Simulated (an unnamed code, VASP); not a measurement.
# TiO2 in two plane-wave programs

One calculation is typed for both programs; each brings its own data sets. How far apart do they land? The cell is taken from a series of runs on this material, whose earlier steps may have relaxed, scaled, displaced or heated it; both programs get it as it stands.

Program: the unnamed code. Level of theory: plane waves, with VASP 6.6.1 beside it; PBE. Results are calculated unless marked as measured.

## Step 1: The structure

The cell holds 144 atoms: 48 Ti and 96 O. Its edges and angles: a = 8.877 Å, b = 12.994 Å, c = 29.042 Å, α = 90.0°, β = 90.0°, γ = 90.0°. It derives from TiO2 (TiO2(110), 4 layers, 3 x 2 surface cells, a = 4.594 A, c = 2.959 A). Vacuum lies along c.

## Step 2: unnamed code: single point, PBE

The unnamed code runs on its default PAW (the set named soft_2) files.

A single point takes one fixed geometry, so differences don't come from the geometry; what else differs is listed under the comparison.

File input.yaml:

```yaml
crystal:
  lattice:
    - [8.877, 0.0, 0.0]
    - [0.0, 12.99379, 0.0]
    - [0.0, 0.0, 29.04181]
  atoms:
    - { symbol: Ti, position: [0.15928, 0.24015, 0.0324] }
    - { symbol: O, position: [0.99252, 0.24033, 0.99568] }
    - { symbol: O, position: [0.99236, 0.24004, 0.08419] }
    - { symbol: Ti, position: [0.99245, 0.99024, 0.04975] }
    - { symbol: Ti, position: [0.15909, 0.49103, 0.16075] }
    - { symbol: O, position: [0.9923, 0.9904, 0.11123] }
    - { symbol: O, position: [0.99228, 0.98978, 0.19983] }
    - { symbol: O, position: [0.15915, 0.08441, 0.03683] }
    - { symbol: O, position: [0.15915, 0.39595, 0.03701] }
    - { symbol: Ti, position: [0.99241, 0.24092, 0.14671] }
    - { symbol: O, position: [0.15894, 0.3391, 0.15376] }
    - { symbol: O, position: [0.15895, 0.14166, 0.15422] }
    - { symbol: Ti, position: [0.15901, 0.24187, 0.26435] }
    - { symbol: O, position: [0.99278, 0.24169, 0.22389] }
    - { symbol: O, position: [0.99131, 0.23885, 0.31248] }
    - { symbol: Ti, position: [0.99192, 0.99243, 0.27585] }
    - { symbol: Ti, position: [0.1524, 0.49146, 0.38834] }
    - { symbol: O, position: [0.99092, 0.99557, 0.33863] }
    - { symbol: O, position: [0.99031, 0.99064, 0.4269] }
    - { symbol: O, position: [0.15925, 0.08841, 0.2685] }
    - { symbol: O, position: [0.15863, 0.39351, 0.26979] }
    - { symbol: Ti, position: [0.99022, 0.24282, 0.37611] }
    - { symbol: O, position: [0.15562, 0.33964, 0.38221] }
    - { symbol: O, position: [0.16001, 0.14468, 0.38255] }
    - { symbol: Ti, position: [0.15925, 0.74023, 0.03245] }
    - { symbol: O, position: [0.99253, 0.74029, 0.99572] }
    - { symbol: O, position: [0.99238, 0.73999, 0.08425] }
    - { symbol: Ti, position: [0.99247, 0.49025, 0.04973] }
    - { symbol: Ti, position: [0.15902, 0.99113, 0.1608] }
    - { symbol: O, position: [0.99236, 0.49066, 0.11124] }
[... 108 atom lines left out ...]
    - { symbol: O, position: [0.65822, 0.48439, 0.42749] }
    - { symbol: O, position: [0.82571, 0.58873, 0.26823] }
    - { symbol: O, position: [0.82518, 0.89309, 0.2698] }
    - { symbol: Ti, position: [0.65867, 0.74337, 0.3757] }
    - { symbol: O, position: [0.82625, 0.84057, 0.38038] }
    - { symbol: O, position: [0.82209, 0.64602, 0.38531] }
kpoints:
  mp_grid: { grid: [1, 1, 1] }
hamiltonian:
  xc: pbe
scf:
  occupations: { method: fermi_dirac, width: 0.05 }
output:
  forces: true
```

Launch:

```console
dft run input.yaml --threads 4 --pin off --max-ram 15872MiB --backend cpu --events-out ev --progress --plain --runs-dir out
```

Numbers of over 12 decimals in the logs are rounded to 6 here.

Output:

```text
Engine: dft, aarch64-unknown-linux-gnu
Pseudopotentials: kind: paw
Pseudopotential: Ti, paw, valence charge 12, recommended cutoff 420 eV (normal), Ti.paw
Pseudopotential: O, paw, valence charge 6, recommended cutoff 420 eV (normal), O.paw
Functional definition: PBE
  parameter kappa = 0.804
  parameter beta = 0.066725
  exchange = pbe_x(kappa = kappa, mu = beta*pi^2/3)
  correlation = pbe_c(beta = beta)
Crystal: 144 atoms, lattice volume = 3349.853 Å³
Basis set: ecut = 420 eV, 65483 PW (Γ), exchange–correlation on 120×180×400 points (8 copies of the dense FFT grid, shifted against one another)
Bands: 720, of which v1, the nominal top of the filled ones, is band 576 counted from 1 (575 counted from 0)
Symmetry: 1 space group operations
Space group: P1 (ITA 1), of the structure as read, at distance tolerance 1.5e-4 Å
k-points: 1
Non-local potential: Ti, projectors of the file, l = 0: 3, l = 1: 2, l = 2: 3, l = 3: 1
Non-local potential: O, projectors of the file, l = 0: 2, l = 1: 2, l = 2: 1
PAW form: soft (Blöchl's): semilocal exchange-correlation on the pseudo side does not see the compensation charge
PAW one-centre angular grid: Ti, 590 points (default); XC on 64 Gauss nodes
PAW one-centre angular grid: O, 110 points (default); XC on 64 Gauss nodes
Initial density: superposition of atomic densities (neutral atoms: chi_scale 0, normalization atom), corrected by the library's trained network
Initial wavefunctions: pseudopotential atomic-orbital guess
Functional: x = pbe(κ = 0.804, μ = 0.219515), c = pbe(β = 0.066725)
SCF iter   1: F=—  HF=-174648.324432 eV  |F-HF|=—  |Δ(HF+E_count)|=         —  Δρ=3.87e-3  dr2=1.47e0  ethr=1.77e-3  ⟨swp⟩=6.0  Hψ=3037  notcnv=0  defer=30
preconditioner: auto → Resta (q_TF=auto, 2.284 Å⁻¹)  ε∞=4.5  [insulator: Δε(μ)=1.759 eV  Ē_g=9.473 eV  σ=0.050 eV  W_gap=1.00  n_scr=662 (ndim 8)  ℏωp=17.8 eV  f_vac=0.526  D(μ)=0.00/eV (n_scr^D=0)  ε∞_Penn≈4.5  vacuum switching on, ρ_ref=6.5e-3 e/Å³]
SCF iter   2: F=—  HF=-174648.144971 eV  |F-HF|=—  |Δ(HF+E_count)|=   1.79e-1  Δρ=2.48e-3  dr2=1.49e-1  ethr=1.28e-4  ⟨swp⟩=2.0  Hψ=1141  notcnv=0  defer=110
SCF iter   3: F=—  HF=-174648.137461 eV  |F-HF|=—  |Δ(HF+E_count)|=   7.51e-3  Δρ=1.25e-3  dr2=7.40e-2  ethr=1.29e-5  ⟨swp⟩=2.0  Hψ=1023  notcnv=0  defer=60
automatic band count: iteration 3 solves 670 bands in place of 720: the levels show a gap, and the empty bands left out lie too high to hold charge; the band table lists the bands solved (type scf.n_extra_bands for more)
SCF iter   4: F=—  HF=-174648.135817 eV  |F-HF|=—  |Δ(HF+E_count)|=   1.64e-3  Δρ=5.79e-4  dr2=1.21e-2  ethr=6.42e-6  ⟨swp⟩=2.0  Hψ=909  notcnv=0  defer=57
automatic band count: iteration 4 solves 667 bands in place of 670: the levels show a gap, and the empty bands left out lie too high to hold charge; the band table lists the bands solved (type scf.n_extra_bands for more)
SCF iter   5: F=—  HF=-174648.137731 eV  |F-HF|=—  |Δ(HF+E_count)|=   1.91e-3  Δρ=2.82e-4  dr2=3.08e-3  ethr=1.05e-6  ⟨swp⟩=3.0  Hψ=935  notcnv=0  defer=57
SCF iter   6: F=—  HF=-174648.137715 eV  |F-HF|=—  |Δ(HF+E_count)|=   1.58e-5  Δρ=1.06e-4  dr2=3.61e-4  ethr=2.67e-7  ⟨swp⟩=2.0  Hψ=962  notcnv=0  defer=57
SCF iter   7: F=—  HF=-174648.137869 eV  |F-HF|=—  |Δ(HF+E_count)|=   1.54e-4  Δρ=9.30e-5  dr2=3.17e-4  ethr=3.14e-8  ⟨swp⟩=2.0  Hψ=1000  notcnv=0  defer=57
SCF iter   8: F=—  HF=-174648.137889 eV  |F-HF|=—  |Δ(HF+E_count)|=   2.00e-5  Δρ=1.96e-5  dr2=1.19e-5  ethr=2.75e-8  ⟨swp⟩=2.0  Hψ=909  notcnv=0  defer=57
SCF iter   9: F=—  HF=-174648.135846 eV  |F-HF|=—  |Δ(HF+E_count)|=   2.04e-3  Δρ=1.79e-5  dr2=9.47e-6  ethr=1.03e-9  ⟨swp⟩=3.0  Hψ=1596  notcnv=0  defer=55
SCF iter  10: F=—  HF=-174648.135846 eV  |F-HF|=—  |Δ(HF+E_count)|=   4.30e-7  Δρ=1.05e-5  dr2=2.57e-6  ethr=8.22e-10  ⟨swp⟩=2.0  Hψ=909  notcnv=0  defer=55
SCF iter  11: F=—  HF=-174648.135847 eV  |F-HF|=—  |Δ(HF+E_count)|=   6.31e-7  Δρ=2.99e-6  dr2=3.68e-7  ethr=2.23e-10  ⟨swp⟩=2.0  Hψ=900  notcnv=0  defer=55
SCF iter  12: F=—  HF=-174648.135847 eV  |F-HF|=—  |Δ(HF+E_count)|=   4.60e-8  Δρ=1.75e-6  dr2=1.14e-7  ethr=8.68e-12  ⟨swp⟩=5.0  Hψ=2207  notcnv=0
SCF iter  13: F=-174648.135847 eV  HF=-174648.135847 eV  |F-HF|=3.78e-10  |Δ(HF+E_count)|=   8.27e-9  Δρ=8.81e-7  dr2=2.31e-8  ethr=8.68e-12  ⟨swp⟩=4.0  Hψ=2106  notcnv=0
SCF 1 converged in 13 iterations: F = -174648.135847 eV  dr2 = 2.31e-8
  greatest PAW one-centre occupation: 0.999 electrons in one spin orbital (limit 2), on the Ti atom at site 12 (counted from 0), in its partial waves of l = 0
SCF converged after 13 iterations
Free energy (F): -174648.135847 eV
Harris-Foulkes:  -174648.135847 eV  (|F-HF|=3.78e-10)
Internal energy: -174648.135847 eV  (E = F + TS)
E sigma→0 (E₀):  -174648.135847 eV
Entropy (-TS):   -0.000000 eV (-0.000 meV/atom)
Fermi energy:    1.002144 eV
--- Per-component energies (eV) ---
  E_band       = -19622.229594
  E_kinetic    = 29883.744452
  E_local      = -1591838.504806  (includes V_loc(G=0)·N_el)
  E_nonlocal   = 4737.075515
  E_hartree    = 781986.868510
  E_xc         = -11805.282694
  E_vxc        = -14947.615252  (∫ρ·V_xc dr)
  E_paw        = -65334.401001  (= ΣΔE_a)
  E_vpaw       = -11430.990904  (= ΣTr[D̂ρ^β])
  E_aug_tail   = 0.241087  (compensation charges beyond the density's cutoff)
  E_ewald      = 677722.123089
  E_smearing   = -0.000000  (= −TS)
  E_closure    = 0.000000  (closes the sum)
  Σ components = -174648.135847   (vs F -174648.135847, Δ=0.00e0)
--- Forces (eV/Å), atoms counted from 1 ---
  atom   1  Ti     0.00021801     0.00345326    -0.26007681
  atom   2  O     -0.00207066    -0.00183905     0.03324282
  atom   3  O     -0.00032997    -0.00217781     0.10545000
  atom   4  Ti    -0.00080340    -0.00265708    -0.22703296
  atom   5  Ti     0.00118262     0.01724851    -0.09728490
  atom   6  O     -0.00077982     0.00025727     0.09297972
  atom   7  O     -0.00015301    -0.00051489     0.04427612
  atom   8  O     -0.00048678    -0.01424938    -0.00417933
  atom   9  O     -0.00079611     0.01135177    -0.00472353
  atom  10  Ti     0.00123527     0.01428153    -0.22709202
  atom  11  O      0.00095188    -0.03209555     0.03367731
  atom  12  O      0.00040142     0.00426324     0.03626436
  atom  13  Ti    -0.02818322     0.07551330    -0.35110020
  atom  14  O      0.00466639    -0.01195676     0.22028373
  atom  15  O      0.01071435     0.02315431     0.82113778
  atom  16  Ti    -0.00975605     0.00158290     0.16785867
  atom  17  Ti     0.56618190    -0.00398297     1.85455046
  atom  18  O      0.05390680    -0.00171434    -0.45391289
  atom  19  O      0.14573720     0.06184343    -0.89718035
  atom  20  O      0.00189407     0.14104077     0.01436572
  atom  21  O      0.00545044    -0.22742615    -0.00411192
  atom  22  Ti    -0.25473415    -0.01373969    -1.95532948
  atom  23  O      0.12247743    -1.17281407     0.55366439
  atom  24  O     -0.11609681     0.90659768     0.65126972
[...]
atom 137  Ti    -0.12643522     0.12827076     1.85037504
  atom 138  O      0.02078947     0.00091869    -0.68181538
  atom 139  O      0.08381994     0.22596761    -1.39826414
  atom 140  O      0.00943020     0.15790154    -0.00907019
  atom 141  O      0.00282967    -0.13743665     0.01317930
  atom 142  Ti    -0.12068615    -0.18306135    -1.39930300
  atom 143  O      0.04127956    -0.97507330     0.67690139
  atom 144  O      0.19300728     1.12618894     0.46409884
  max |Σ_I F_I| component: 1.36e-4 eV/Å
```

Elapsed: 1.9 min, on 4 threads of Arm Neoverse V1, shared host; peak memory 5.2 GiB.

In the SCF lines HF is the Harris–Foulkes energy and dr2 the Hartree energy of the density residual, in eV; the loop may stop once dr2 is under the threshold and the program's other checks hold. Hψ counts applications of the Hamiltonian.

## Step 3: VASP: single point, PBE

The same cell, functional, mesh and smearing now go to VASP, with its own data sets.

Lines of VASP's logs that name or quote its potential files are left out.

File INCAR:

```
SYSTEM = TiO2
PREC = Accurate
ENCUT = 520
EDIFF = 1E-06
NELM = 120
ISMEAR = -1
SIGMA = 0.05
LREAL = Auto
ALGO = Normal
GGA = PE
NBANDS = 676
LASPH = .TRUE.
LORBIT = 11
LWAVE = .FALSE.
LCHARG = .FALSE.
ISIF = 2
GGA_COMPAT = .FALSE.
EFERMI = MIDGAP
```

File POSCAR:

```
TiO2
1.0
    8.8770000000      0.0000000000      0.0000000000
    0.0000000000     12.9937900000      0.0000000000
    0.0000000000      0.0000000000     29.0418100000
Ti O
48 96
Direct
    0.1592800000      0.2401500000      0.0324000000
    0.9924500000      0.9902400000      0.0497500000
    0.1590900000      0.4910300000      0.1607500000
    0.9924100000      0.2409200000      0.1467100000
    0.1590100000      0.2418700000      0.2643500000
    0.9919200000      0.9924300000      0.2758500000
    0.1524000000      0.4914600000      0.3883400000
    0.9902200000      0.2428200000      0.3761100000
    0.1592500000      0.7402300000      0.0324500000
    0.9924700000      0.4902500000      0.0497300000
    0.1590200000      0.9911300000      0.1608000000
    0.9924700000      0.7409400000      0.1467500000
    0.1594300000      0.7426000000      0.2645200000
    0.9922300000      0.4921100000      0.2756200000
    0.1573700000      0.9920600000      0.3882700000
    0.9936500000      0.7419000000      0.3759800000
    0.4926300000      0.2401600000      0.0324200000
    0.3258000000      0.9902400000      0.0497600000
    0.4922400000      0.4910600000      0.1607600000
    0.3256300000      0.2408700000      0.1467200000
    0.4915800000      0.2431400000      0.2635600000
    0.3256900000      0.9922400000      0.2765300000
    0.4874400000      0.4895100000      0.3871200000
    0.3230200000      0.2394500000      0.3762700000
    0.4926300000      0.7402100000      0.0324700000
    0.3258000000      0.4902500000      0.0497300000
    0.4920900000      0.9910700000      0.1608700000
    0.3256600000      0.7408800000      0.1467800000
    0.4922100000      0.7428000000      0.2641700000
    0.3252800000      0.4926800000      0.2760300000
[... 108 atom lines left out ...]
    0.6589000000      0.4967100000      0.3387600000
    0.6582200000      0.4843900000      0.4274900000
    0.8257100000      0.5887300000      0.2682300000
    0.8251800000      0.8930900000      0.2698000000
    0.8262500000      0.8405700000      0.3803800000
    0.8220900000      0.6460200000      0.3853100000
```

File KPOINTS:

```
Automatic mesh
0
Gamma
1 1 1
0 0 0
```

Potentials, in the order of the species: Ti_sv and O (PBE family, release 64).

Launch:

```console
export OMP_NUM_THREADS=3
mpirun -np 1 vasp_gam
```

Output:

```text
[banner, memory and clock lines left out]
running    1 mpi-ranks, on    1 nodes
[...]
Offloading initialized ...    1 GPUs detected
[...]
LDA part: xc-table for (Slater+PW92), standard interpolation
 POSCAR, INCAR and KPOINTS ok, starting setup
[...]
entering main loop
       N       E                     dE             d eps       ncg     rms          rms(c)
DAV:   1     0.206724923616E+05    0.20672E+05   -0.65436E+05  1352   0.187E+03
DAV:   2     0.318010191700E+04   -0.17492E+05   -0.16835E+05  1352   0.583E+02
DAV:   3    -0.120666648766E+04   -0.43868E+04   -0.42681E+04  1760   0.254E+02
DAV:   4    -0.165326884175E+04   -0.44660E+03   -0.44541E+03  1856   0.899E+01
[...]
DAV:  33    -0.128099102983E+04   -0.36465E-05   -0.11230E-07   784   0.373E-04    0.240E-04
DAV:  34    -0.128099103107E+04   -0.12470E-05   -0.58369E-08   784   0.285E-04    0.166E-04
DAV:  35    -0.128099103172E+04   -0.64343E-06   -0.36664E-08   776   0.212E-04
   1 F= -.12809910E+04 E0= -.12809910E+04  d E =-.133747E-07
```

OUTCAR, selected parts (step 3):

```text
  FREE ENERGIE OF THE ION-ELECTRON SYSTEM (eV)
  ---------------------------------------------------
  free  energy   TOTEN  =     -1280.9910317156 eV

  energy  without entropy=    -1280.9910317023  energy(sigma->0) =    -1280.99103171
```

This run has no spin polarisation, so a moment on Ti, if there is one, isn't seen.

## Step 4: Differences

Known differences besides the potentials themselves: the cutoff is 420 eV in the unnamed code and 520 eV in VASP (PREC = Accurate, projectors in real space). Total energies have different zeros and are not compared.

The two programs side by side:

| quantity | unnamed code | VASP | difference |
| --- | --- | --- | --- |
| gap on the k mesh (eV) | 1.989 | 1.968 | +0.021 |

Forces on 10 of the 144 atoms, those with the largest forces and the largest differences (eV/Å; atoms numbered as in POSCAR):

| atom | unnamed code x, y, z | VASP x, y, z |
| --- | --- | --- |
| Ti7 | 0.566, -0.004, 1.855 | 0.605, 0.006, 1.803 |
| Ti8 | -0.255, -0.014, -1.955 | -0.257, -0.034, -1.889 |
| Ti23 | 0.027, 0.268, 2.357 | 0.040, 0.296, 2.331 |
| Ti24 | 0.230, 0.361, -2.016 | 0.238, 0.380, -1.953 |
| Ti32 | 0.211, -0.239, -1.818 | 0.196, -0.238, -1.748 |
| Ti39 | -0.619, -0.208, 2.012 | -0.612, -0.209, 1.956 |
| Ti47 | -0.126, 0.128, 1.850 | -0.131, 0.135, 1.795 |
| O49 | -0.002, -0.002, 0.033 | -0.003, -0.002, -0.080 |
| O65 | -0.001, 0.002, 0.038 | -0.002, 0.001, -0.075 |
| O81 | 0.000, -0.002, 0.035 | 0.001, -0.001, -0.075 |

The forces differ by 36 meV/Å r.m.s., which is 9.0 % of the r.m.s. force of 0.398 eV/Å (both taken over all components). A gap on the mesh is an upper bound, since the band edges may lie between its points. Where the cell holds vacuum, a pressure given here is an average over it and none of the material.

## Step 5: What came out

```yaml
r_m_s_force_difference_single_point_pbe: 9.0 % of the r.m.s. force
```

The r.m.s. force difference is 9.0 % of the r.m.s. force (single point, PBE), beyond the 3 % picked in this series as the mark of a large difference. What causes the difference of the single point, PBE pair stays open here. Such differences can come from data sets, numerical settings and the points named under the comparisons, not from the functional's error against experiment.

[Lines on the potential files, build, host, timing and source positions are cut from VASP's logs without a mark.]

[Logs are printed without paths, hosts, clocks, repeated set-up lines and the standing remarks that a program may print on its own settings, such as how far it seeks lower states.]

[Hosts, paths, dates, database ids (printed as entryN), source tags and the programs' standing remarks are cut or masked in the printed files.]

[VASP runs that did not converge can be left out without a line of their own.]
